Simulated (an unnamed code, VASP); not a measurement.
# InH: VASP beside the unnamed code, part 2 of 2

Aim: how closely do two programs agree when they are given the same cell, functional and k mesh? The cell is generated by rule, not measured, and may not be a known phase. The cell is taken from a series of runs on this material, whose earlier steps may have relaxed, scaled, displaced or heated it; both programs get it as it stands.

VASP 6.6.1 and the unnamed code.

So far. Step 2 (VASP: single point, PBEsol, pair 1): The run ends at a pressure of -0.26 GPa, with forces up to 0.12 eV/Å. Step 3 (unnamed code: single point, PBEsol, pair 1): The run ends at a pressure of -0.20 GPa, with forces up to 0.12 eV/Å.

## 5. VASP: single point, PBEsol, pair 2

Level of this step: PBEsol; plane waves and PAW (In_d, H); invented cell (VASP).

A single point takes one fixed geometry, so differences don't come from the geometry; what else differs is listed under the comparison.

INCAR

```
SYSTEM = InH
PREC = Accurate
ENCUT = 500
EDIFF = 1E-06
NELM = 120
ISMEAR = 1
SIGMA = 0.15
LREAL = .FALSE.
ALGO = Normal
GGA = PS
NBANDS = 54
LORBIT = 11
LWAVE = .FALSE.
LCHARG = .FALSE.
ISIF = 2
LASPH = .TRUE.
GGA_COMPAT = .FALSE.
KPAR = 2
```

POSCAR

```
InH
1.0
   -4.9888348238     -2.8802999441      0.0000000000
   -4.9888303340      2.8803077207      0.0000000000
    0.0000000000      0.0000000000     -6.2413504719
In H
6 6
Direct
    1.0000000000      0.0000000010      0.0000000000
    0.6666666666      0.6666666676      0.0000000000
    0.3333333333      0.3333333343      0.0000000000
    1.0000000000      0.0000000010      0.5000000000
    0.6666666666      0.6666666676      0.5000000000
    0.3333333333      0.3333333343      0.5000000000
    0.3333333333      0.0243029426      0.7500000000
    0.0243029416      0.6423637260      0.7500000000
    0.6423637250      0.3333333343      0.7500000000
    0.3333333333      0.6423637260      0.2500000000
    0.0243029416      0.3333333343      0.2500000000
    0.6423637250      0.0243029426      0.2500000000
```

KPOINTS

```
Automatic mesh
0
Gamma
6 6 6
0 0 0
```

The projector-augmented-wave data sets are In_d and H (PBE family, release 64).

The run is started by

```console
$ mpirun -np 2 vasp_std
```

Numbers of over 12 decimals in the logs are rounded to 6 here.

Log:

```text
[banner, memory and clock lines left out]
running    2 mpi-ranks, on    1 nodes
[...]
[... a notice as in an earlier step ...]

 LDA part: xc-table for (Slater+PW92), standard interpolation
 POSCAR, INCAR and KPOINTS ok, starting setup
[...]
entering main loop
       N       E                     dE             d eps       ncg     rms          rms(c)
DAV:   1     0.876498019751E+03    0.87650E+03   -0.37611E+04  3030   0.204E+03
DAV:   2     0.857953082748E+02   -0.79070E+03   -0.77294E+03  3024   0.525E+02
DAV:   3    -0.262696620309E+02   -0.11206E+03   -0.10942E+03  3314   0.211E+02
DAV:   4    -0.330714478806E+02   -0.68018E+01   -0.67448E+01  3622   0.550E+01
[...]
DAV:  11    -0.321351529594E+02    0.40030E-05   -0.14038E-04  3792   0.153E-01    0.936E-02
DAV:  12    -0.321351502683E+02    0.26911E-05   -0.20273E-05  4124   0.342E-02    0.788E-03
DAV:  13    -0.321351504529E+02   -0.18465E-06   -0.42680E-06  2882   0.150E-02
   1 F= -.32135150E+02 E0= -.32135287E+02  d E =0.409506E-03
```

From OUTCAR (step 5):

```text
  Total       -0.2002414     -0.2002414      0.0550153      0.0000000      0.0000000      0.0000000
  in kB       -1.7886219     -1.7886219      0.4914153      0.0000000      0.0000000      0.0000000
  external PRESSURE =      -1.0286095 kB  Pullay stress =       0.0000000 kB

 POSITION                                       TOTAL-FORCE (eV/Angst)
 -----------------------------------------------------------------------------------
     -0.00000      0.00000      0.00000         0.000000     -0.000000     -0.000000
     -6.65178      0.00001      0.00000         0.000000     -0.000000      0.000000
     -3.32589      0.00000      0.00000         0.000000     -0.000000     -0.000000
     -0.00000      0.00000     -3.12068         0.000000     -0.000000     -0.000000
     -6.65178      0.00001     -3.12068         0.000000     -0.000000      0.000000
     -3.32589      0.00000     -3.12068         0.000000     -0.000000     -0.000000
     -1.78419     -0.89010     -4.68101        -0.184475      0.106507      0.000000
     -3.32589      1.78021     -4.68101        -0.000000     -0.213013      0.000000
     -4.86759     -0.89010     -4.68101         0.184475      0.106506      0.000000
     -4.86759      0.89011     -1.56034         0.184475     -0.106507      0.000000
     -1.78419      0.89010     -1.56034        -0.184475     -0.106506      0.000000
     -3.32589     -1.78020     -1.56034         0.000000      0.213013      0.000000
 -----------------------------------------------------------------------------------
    total drift:                                0.000003     -0.000004      0.000000

  FREE ENERGIE OF THE ION-ELECTRON SYSTEM (eV)
  ---------------------------------------------------
  free  energy   TOTEN  =       -32.1351504529 eV

  energy  without entropy=      -32.1355599586  energy(sigma->0) =      -32.13528695

[... 2 parts as in an earlier step ...]

[... 1 further part left out ...]
[key lines of the parts left out:]
E-fermi :   6.5473
```

The run ends at a pressure of -0.10 GPa, with forces up to 0.21 eV/Å.

## 6. The unnamed code: single point, PBEsol, pair 2

The same cell, functional, mesh and smearing now go to the unnamed code, which takes its cutoff from its data sets.

The cell is taken from a series of runs on this material, whose earlier steps may have relaxed, scaled, displaced or heated it; both programs get it as it stands.

input.yaml

```yaml
crystal:
  lattice:
    - [-4.9888348238, -2.8802999441, 0.0]
    - [-4.988830334, 2.8803077207, 0.0]
    - [0.0, 0.0, -6.2413504719]
  atoms:
    - { symbol: In, position: [-6.0e-10, 3.0e-10, 0.0] }
    - { symbol: In, position: [0.6666666673, 0.6666666664, 0.0] }
    - { symbol: In, position: [0.3333333333, 0.3333333333, 0.0] }
    - { symbol: In, position: [-6.0e-10, 3.0e-10, 0.5] }
    - { symbol: In, position: [0.6666666673, 0.6666666664, 0.5] }
    - { symbol: In, position: [0.3333333333, 0.3333333333, 0.5] }
    - { symbol: H, position: [0.3333333333, 1.0243029917, 0.75] }
    - { symbol: H, position: [0.0243031854, 0.642364019, 0.75] }
    - { symbol: H, position: [0.6423634813, 0.333333871, 0.75] }
    - { symbol: H, position: [0.3333333333, 0.642363675, 0.25] }
    - { symbol: H, position: [0.0243031854, 0.3333327957, 0.25] }
    - { symbol: H, position: [0.6423634813, 1.0243026477, 0.25] }
kpoints:
  mp_grid: { grid: [6, 6, 6] }
hamiltonian:
  xc: pbesol
scf:
  occupations: { method: methfessel_paxton, width: 0.15 }
output:
  forces: true
  stress: true
  eigenvalues: true
```

The run is started by

```console
$ dft run input.yaml --threads 4 --pin off --max-ram 7168MiB --backend cpu --events-out ev --progress --plain --runs-dir out
```

Log:

```text
[...]
Crystal: 12 atoms, lattice volume = 179.368 Å³
Basis set: ecut = 420 eV, 3513 PW (Γ), exchange–correlation on 80×80×90 points (8 copies of the dense FFT grid, shifted against one another)
Bands: 54, of which v1, the nominal top of the filled ones, is band 42 counted from 1 (41 counted from 0)
Symmetry: 24 space group operations
[...]
k-point 0: bands = [... 38 lower, 5.0605, 8.8205, 8.8730, 9.0690, 9.3081, 9.9773, 9.9773, 10.0693, ... 8 higher]
  k-point 1: bands = [... 38 lower, 5.1125, 7.6400, 7.7627, 9.0574, 9.0574, 9.3931, 9.3931, 10.5254, ... 8 higher]
  k-point 2: bands = [... 38 lower, 5.9825, 6.6941, 6.7317, 8.4391, 8.4391, 8.6656, 8.6656, 9.8047, ... 8 higher]
  k-point 27: bands = [... 38 lower, 7.8091, 7.8091, 8.3665, 8.3665, 10.3060, 10.3060, 10.6146, 10.6146, ... 8 higher]
[key lines of the parts left out:]
SCF converged after 7 iterations
Free energy (F): -33240.788398 eV
Fermi energy:    9.023021 eV
P = ⅓ Tr σ = -0.0236 GPa (-0.236 kbar)
```

Wall time 4.6 s (4 threads of Arm Neoverse V1, shared host).

The run ends at a pressure of -0.02 GPa, with forces up to 0.21 eV/Å.

## 7. Side by side

Compared:

```tsv
quantity	unnamed code	VASP	difference
pressure (GPa)	-0.02	-0.10	+0.08
```

Forces on 7 of the 12 atoms, those with the largest forces and the largest differences (eV/Å; atoms numbered as in POSCAR):

```tsv
atom	unnamed code x, y, z	VASP x, y, z
In1	0.000, 0.000, 0.000	0.000, 0.000, 0.000
H7	-0.185, 0.107, 0.000	-0.184, 0.107, 0.000
H8	0.000, -0.214, 0.000	0.000, -0.213, 0.000
H9	0.185, 0.107, 0.000	0.184, 0.107, 0.000
H10	0.185, -0.107, 0.000	0.184, -0.107, 0.000
H11	-0.185, -0.107, 0.000	-0.184, -0.107, 0.000
H12	0.000, 0.214, 0.000	0.000, 0.213, 0.000
```

The forces differ by 0.4 meV/Å r.m.s., which is 0.4 % of the r.m.s. force of 0.087 eV/Å (both taken over all components).

## 8. VASP: single point, PBEsol, pair 3

With cell and atoms fixed, the geometry can't cause a difference; cores, projectors, grids and the points listed under the comparison can.

INCAR is that of step 5.

POSCAR

```
InH
1.0
   -4.9888348238     -2.8802999441      0.0000000000
   -4.9888303340      2.8803077207      0.0000000000
    0.0000000000      0.0000000000     -6.2413504719
In H
6 6
Direct
    0.0000000001      0.0000000014      0.0000000000
    0.6666666667      0.6666666680      0.0000000000
    0.3333333334      0.3333333347      0.0000000000
    0.0000000001      0.0000000014      0.5000000000
    0.6666666667      0.6666666680      0.5000000000
    0.3333333334      0.3333333347      0.5000000000
    0.3333333334      0.0381903381      0.7500000000
    0.0381903369      0.6284763312      0.7500000000
    0.6284763300      0.3333333347      0.7500000000
    0.3333333334      0.6284763312      0.2500000000
    0.0381903369      0.3333333347      0.2500000000
    0.6284763300      0.0381903381      0.2500000000
```

KPOINTS is that of step 5.

The run is started by

```console
$ mpirun -np 2 vasp_std
```

Log:

```text
[... set-up lines as in an earlier step ...]
 entering main loop
       N       E                     dE             d eps       ncg     rms          rms(c)
DAV:   1     0.876663392100E+03    0.87666E+03   -0.37618E+04  3030   0.204E+03
DAV:   2     0.856985887030E+02   -0.79096E+03   -0.77321E+03  3024   0.525E+02
DAV:   3    -0.264734532303E+02   -0.11217E+03   -0.10954E+03  3322   0.211E+02
DAV:   4    -0.332496164875E+02   -0.67762E+01   -0.67120E+01  3642   0.551E+01
[...]
DAV:  12    -0.322537220910E+02    0.14301E-04   -0.87253E-05  4326   0.504E-02    0.124E-02
DAV:  13    -0.322537233073E+02   -0.12163E-05   -0.10539E-05  2980   0.157E-02    0.755E-03
DAV:  14    -0.322537233653E+02   -0.57973E-07   -0.97114E-07  1922   0.699E-03
   1 F= -.32253723E+02 E0= -.32254107E+02  d E =0.115146E-02
```

OUTCAR, selected parts (step 8):

```text
  Total       -0.1424079     -0.1424079      0.0815638      0.0000000      0.0000000     -0.0000000
  in kB       -1.2720344     -1.2720344      0.7285547      0.0000000      0.0000000     -0.0000000
  external PRESSURE =      -0.6051714 kB  Pullay stress =       0.0000000 kB

 POSITION                                       TOTAL-FORCE (eV/Angst)
 -----------------------------------------------------------------------------------
     -0.00000      0.00000      0.00000         0.000000     -0.000000     -0.000000
     -6.65178      0.00001      0.00000         0.000000     -0.000000     -0.000000
     -3.32589      0.00000      0.00000         0.000000      0.000000      0.000000
     -0.00000      0.00000     -3.12068         0.000000     -0.000000      0.000000
     -6.65178      0.00001     -3.12068         0.000000      0.000000     -0.000000
     -3.32589      0.00000     -3.12068         0.000000      0.000000     -0.000000
     -1.85347     -0.85010     -4.68101        -0.230910      0.133316     -0.000000
     -3.32589      1.70021     -4.68101        -0.000000     -0.266632      0.000000
     -4.79831     -0.85010     -4.68101         0.230910      0.133316      0.000000
     -4.79831      0.85011     -1.56034         0.230910     -0.133316     -0.000000
     -1.85347      0.85010     -1.56034        -0.230910     -0.133316     -0.000000
     -3.32589     -1.70020     -1.56034         0.000000      0.266632      0.000000
 -----------------------------------------------------------------------------------
    total drift:                                0.000005     -0.000005      0.000000

  FREE ENERGIE OF THE ION-ELECTRON SYSTEM (eV)
  ---------------------------------------------------
  free  energy   TOTEN  =       -32.2537233653 eV

  energy  without entropy=      -32.2548748288  energy(sigma->0) =      -32.25410719

[... 2 parts as in an earlier step ...]

[... 1 further part left out ...]
[key lines of the parts left out:]
E-fermi :   6.5344
```

The run ends at a pressure of -0.06 GPa, with forces up to 0.27 eV/Å.

## 9. The unnamed code: single point, PBEsol, pair 3

The same cell, functional, mesh and smearing now go to the unnamed code, which takes its cutoff from its data sets.

The cell is taken from a series of runs on this material, whose earlier steps may have relaxed, scaled, displaced or heated it; both programs get it as it stands.

input.yaml

```yaml
crystal:
  lattice:
    - [-4.9888348238, -2.8802999441, 0.0]
    - [-4.988830334, 2.8803077207, 0.0]
    - [0.0, 0.0, -6.2413504719]
  atoms:
    - { symbol: In, position: [-9.0e-10, 5.0e-10, 0.0] }
    - { symbol: In, position: [0.6666666676, 0.6666666662, 0.0] }
    - { symbol: In, position: [0.3333333333, 0.3333333333, 0.0] }
    - { symbol: In, position: [-9.0e-10, 5.0e-10, 0.5] }
    - { symbol: In, position: [0.6666666676, 0.6666666662, 0.5] }
    - { symbol: In, position: [0.3333333333, 0.3333333333, 0.5] }
    - { symbol: H, position: [0.3333333333, 1.0381904155, 0.75] }
    - { symbol: H, position: [0.0381907199, 0.6284767917, 0.75] }
    - { symbol: H, position: [0.6284759468, 0.3333341782, 0.75] }
    - { symbol: H, position: [0.3333333333, 0.6284762512, 0.25] }
    - { symbol: H, position: [0.0381907199, 0.3333324884, 0.25] }
    - { symbol: H, position: [0.6284759468, 1.038189875, 0.25] }
kpoints:
  mp_grid: { grid: [6, 6, 6] }
hamiltonian:
  xc: pbesol
scf:
  occupations: { method: methfessel_paxton, width: 0.15 }
output:
  forces: true
  stress: true
  eigenvalues: true
```

The run is started by

```console
$ dft run input.yaml --threads 4 --pin off --max-ram 7168MiB --backend cpu --events-out ev --progress --plain --runs-dir out
```

Log:

```text
[...]
Crystal: 12 atoms, lattice volume = 179.368 Å³
Basis set: ecut = 420 eV, 3513 PW (Γ), exchange–correlation on 80×80×90 points (8 copies of the dense FFT grid, shifted against one another)
Bands: 54, of which v1, the nominal top of the filled ones, is band 42 counted from 1 (41 counted from 0)
Symmetry: 24 space group operations
[...]
k-point 0: bands = [... 38 lower, 5.2146, 8.7923, 8.8762, 8.9357, 9.3530, 9.8592, 9.8592, 9.9507, ... 8 higher]
  k-point 1: bands = [... 38 lower, 5.2290, 7.5801, 7.7833, 8.9562, 8.9562, 9.4688, 9.4688, 10.4316, ... 8 higher]
  k-point 2: bands = [... 38 lower, 5.8459, 6.7487, 6.7535, 8.3814, 8.3814, 8.7269, 8.7269, 9.8736, ... 8 higher]
  k-point 27: bands = [... 38 lower, 7.7142, 7.7142, 8.5491, 8.5491, 10.2131, 10.2131, 10.6664, 10.6664, ... 8 higher]
[key lines of the parts left out:]
SCF converged after 7 iterations
Free energy (F): -33240.907293 eV
Fermi energy:    9.010068 eV
P = ⅓ Tr σ = 0.0561 GPa (0.561 kbar)
```

The job ended after 4.7 s (4 threads of Arm Neoverse V1, shared host).

The run ends at a pressure of 0.06 GPa, with forces up to 0.27 eV/Å.

## 10. Comparison

Both answers:

```tsv
quantity	unnamed code	VASP	difference
pressure (GPa)	0.06	-0.06	+0.12
```

Forces on 7 of the 12 atoms, those with the largest forces and the largest differences (eV/Å; atoms numbered as in POSCAR):

```tsv
atom	unnamed code x, y, z	VASP x, y, z
In2	0.000, 0.000, 0.000	0.000, 0.000, 0.000
H7	-0.231, 0.134, 0.000	-0.231, 0.133, 0.000
H8	0.000, -0.267, 0.000	0.000, -0.267, 0.000
H9	0.231, 0.134, 0.000	0.231, 0.133, 0.000
H10	0.231, -0.134, 0.000	0.231, -0.133, 0.000
H11	-0.231, -0.134, 0.000	-0.231, -0.133, 0.000
H12	0.000, 0.267, 0.000	0.000, 0.267, 0.000
```

The forces differ by 0.2 meV/Å r.m.s., which is 0.2 % of the r.m.s. force of 0.109 eV/Å (both taken over all components).

## 11. Results

```yaml
r_m_s_force_difference_single_point_pbesol_pair_1: 0.34 meV/Å
r_m_s_force_difference_single_point_pbesol_pair_2: 0.38 meV/Å
r_m_s_force_difference_single_point_pbesol_pair_3: 0.18 meV/Å
```

In words: The r.m.s. force difference is 0.38 meV/Å (single point, PBEsol, pair 2), within the 12 meV/Å picked in this series as the mark of a large difference. 5 further pairs of this series are not shown here. How closely two codes agree says nothing of how well the functional describes the real material.

[Lines on the potential files, build, host, timing and source positions are cut from VASP's logs without a mark.]

[Logs are printed without paths, hosts, clocks, repeated set-up lines and the standing remarks that a program may print on its own settings, such as how far it seeks lower states.]

[Hosts, paths, dates, database ids (printed as entryN), source tags and the programs' standing remarks are cut or masked in the printed files.]

[VASP runs that did not converge can be left out without a line of their own.]
